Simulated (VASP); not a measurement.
Output of a VASP run:

**OSZICAR**
```
...
DAV:   1    -0.109808216777E+02   -0.63413E-03   -0.10262E-01   912   0.135E+00    0.754E-02
DAV:   2    -0.109809921316E+02   -0.17045E-03   -0.22112E-03   912   0.209E-01    0.334E-02
DAV:   3    -0.109810091096E+02   -0.16978E-04   -0.22073E-04  1288   0.404E-02    0.150E-02
DAV:   4    -0.109810100347E+02   -0.92507E-06   -0.17170E-06   640   0.611E-03
   2 F= -.10981010E+02 E0= -.10977163E+02  d E =-.817002E-03
       N       E                     dE             d eps       ncg     rms          rms(c)
DAV:   1    -0.109814077271E+02   -0.39862E-03   -0.92268E-01   864   0.404E+00    0.227E-01
DAV:   2    -0.109829424987E+02   -0.15348E-02   -0.19932E-02   896   0.626E-01    0.101E-01
DAV:   3    -0.109830957145E+02   -0.15322E-03   -0.20032E-03  1352   0.122E-01    0.454E-02
DAV:   4    -0.109831029735E+02   -0.72590E-05   -0.20715E-05   808   0.157E-02
   3 F= -.10983103E+02 E0= -.10979274E+02  d E =-.290994E-02
       N       E                     dE             d eps       ncg     rms          rms(c)
DAV:   1    -0.109789177314E+02    0.41780E-02   -0.36893E+00   864   0.809E+00    0.455E-01
DAV:   2    -0.109850763973E+02   -0.61587E-02   -0.79929E-02   880   0.125E+00    0.203E-01
DAV:   3    -0.109856911557E+02   -0.61476E-03   -0.80548E-03  1384   0.245E-01    0.915E-02
DAV:   4    -0.109857259802E+02   -0.34825E-04   -0.10140E-04  1128   0.348E-02    0.485E-02
DAV:   5    -0.109857359550E+02   -0.99748E-05   -0.28444E-05   824   0.203E-02
   4 F= -.10985736E+02 E0= -.10981952E+02  d E =-.554292E-02
       N       E                     dE             d eps       ncg     rms          rms(c)
DAV:   1    -0.109571242570E+02    0.28602E-01   -0.14780E+01   864   0.162E+01    0.915E-01
DAV:   2    -0.109821465037E+02   -0.25022E-01   -0.32365E-01   864   0.252E+00    0.412E-01
DAV:   3    -0.109846192281E+02   -0.24727E-02   -0.32424E-02  1464   0.494E-01    0.187E-01
DAV:   4    -0.109847472119E+02   -0.12798E-03   -0.42021E-04  1152   0.724E-02    0.991E-02
DAV:   5    -0.109847917274E+02   -0.44515E-04   -0.12914E-04  1104   0.424E-02    0.223E-02
DAV:   6    -0.109847961277E+02   -0.44004E-05   -0.95126E-06   704   0.123E-02
   5 F= -.10984796E+02 E0= -.10981160E+02  d E =-.460309E-02
       N       E                     dE             d eps       ncg     rms          rms(c)
DAV:   1    -0.109757109926E+02    0.90807E-02   -0.57887E+00   864   0.101E+01    0.573E-01
DAV:   2    -0.109853414134E+02   -0.96304E-02   -0.12537E-01   864   0.157E+00    0.252E-01
DAV:   3    -0.109862845497E+02   -0.94314E-03   -0.12412E-02  1416   0.303E-01    0.117E-01
DAV:   4    -0.109863387954E+02   -0.54246E-04   -0.16270E-04  1160   0.460E-02    0.603E-02
DAV:   5    -0.109863529564E+02   -0.14161E-04   -0.43499E-05   896   0.255E-02    0.123E-02
DAV:   6    -0.109863544929E+02   -0.15365E-05   -0.38752E-06   648   0.918E-03
   6 F= -.10986354E+02 E0= -.10982622E+02  d E =-.616146E-02
       N       E                     dE             d eps       ncg     rms          rms(c)
DAV:   1    -0.109860247384E+02    0.32822E-03   -0.70843E-01   864   0.328E+00    0.204E-01
DAV:   2    -0.109872305696E+02   -0.12058E-02   -0.15693E-02   864   0.512E-01    0.888E-02
DAV:   3    -0.109873658681E+02   -0.13530E-03   -0.15901E-03  1344   0.100E-01    0.373E-02
DAV:   4    -0.109873708021E+02   -0.49339E-05   -0.18372E-05   768   0.141E-02
   7 F= -.10987371E+02 E0= -.10983648E+02  d E =-.101631E-02
```

OUTCAR:
```
------------------------ aborting loop because EDIFF is reached ----------------------------------------
  FORCE on cell =-STRESS in cart. coord.  units (eV):
  Direction    XX          YY          ZZ          XY          YZ          ZX
  --------------------------------------------------------------------------------------
  Total       -0.6626789     -1.3164194     -0.1828731      0.3654523      0.1192108      0.2665634
  in kB       -1.0230710     -2.0323427     -0.2823271      0.5642003      0.1840425      0.4115316
  external PRESSURE =      -1.1125803 kB  Pullay stress =       0.0000000 kB
  volume of cell :     1037.79
      direct lattice vectors                 reciprocal lattice vectors
     7.372205699  0.000000000  0.000000000     0.135644614 -0.121324232  0.000000000
     4.914803469  5.494917315  0.000000000     0.000000000  0.181986360  0.000000000
     0.000000000  0.000000000 25.618241276     0.000000000  0.000000000  0.039034686
 POSITION                                       TOTAL-FORCE (eV/Angst)
 -----------------------------------------------------------------------------------
      5.50050      2.45990      8.11007        -0.019717     -0.008818     -0.006991
      9.20974      4.11872      9.49044        -0.017535     -0.007842      0.012165
      0.61503      0.27505     10.76571         0.011769      0.005263      0.014504
      4.31959      1.93178     12.10646        -0.002015     -0.000901      0.016623
      7.96742      3.56314     13.51178         0.002015      0.000901     -0.016623
     11.67197      5.21987     14.85253        -0.011769     -0.005263     -0.014504
      3.07727      1.37620     16.12780         0.017535      0.007842     -0.012165
      6.78651      3.03502     17.50817         0.019717      0.008818      0.006991
 -----------------------------------------------------------------------------------
    total drift:                                0.000000      0.000000     -0.000000
  FREE ENERGIE OF THE ION-ELECTRON SYSTEM (eV)
  ---------------------------------------------------
  free  energy   TOTEN  =       -10.9873708021 eV

  energy  without entropy=      -10.9762030030  energy(sigma->0) =      -10.98364820

 reached required accuracy - stopping structural energy minimisation
```
(Selected blocks of OUTCAR.)

POSCAR:
```
Sr(210) slab
1
    7.3722056989     0.0000000000     0.0000000000
    4.9148034693     5.4949173145    -0.0000000000
   -0.0000000000    -0.0000000000    25.6182412763
Sr
8
Direct
  0.4500000000   0.4500000000   0.3161110000
  0.7500000000   0.7500000000   0.3686510000
  0.0500000000   0.0500000000   0.4211900000
  0.3500000000   0.3500000000   0.4737300000
  0.6500000000   0.6500000000   0.5262700000
  0.9500000000   0.9500000000   0.5788100000
  0.2500000000   0.2500000000   0.6313490000
  0.5500000000   0.5500000000   0.6838890000
```

Problem. Write an INCAR and KPOINTS that could have produced this output.

Solution. One answer among several that fit: the input of the run itself, PBE GGA, plane waves, VASP's PBE PAW potentials (set 64).

File KPOINTS:
```
Automatic mesh
0
Gamma
5 5 1
0 0 0
```

INCAR:
```
# general
SYSTEM  = Sr(210) slab
PREC    = Normal
ENCUT   = 400   # plane-wave cut-off (eV)
LREAL   = .False.   # projection in real space or not
LASPH   = .True.

# electronic loop
EDIFF   = 1E-5   # SCF stop (eV)
NELM    = 100   # most electronic steps
NELMIN  = 4
ALGO    = Normal
LMAXMIX = 4   # l cut-off of mixed one-centre charges

# smearing
ISMEAR  = 1
SIGMA   = 0.1

# functional
GGA     = PE

# ions
IBRION  = 2   # conjugate gradients
NSW     = 50   # most ionic steps
ISIF    = 2
EDIFFG  = -0.03   # ionic stop

# output
LWAVE   = .True.
LCHARG  = .False.

# other
LDIPOL  = .True.
IDIPOL  = 3
DIPOL   = 0.5 0.5 0.5
```

POTCAR, in this order: Sr_sv (PBE.64 set). Program: vasp_std.

The cell is a thin slab with vacuum, built from Sr (fcc): (210) face.
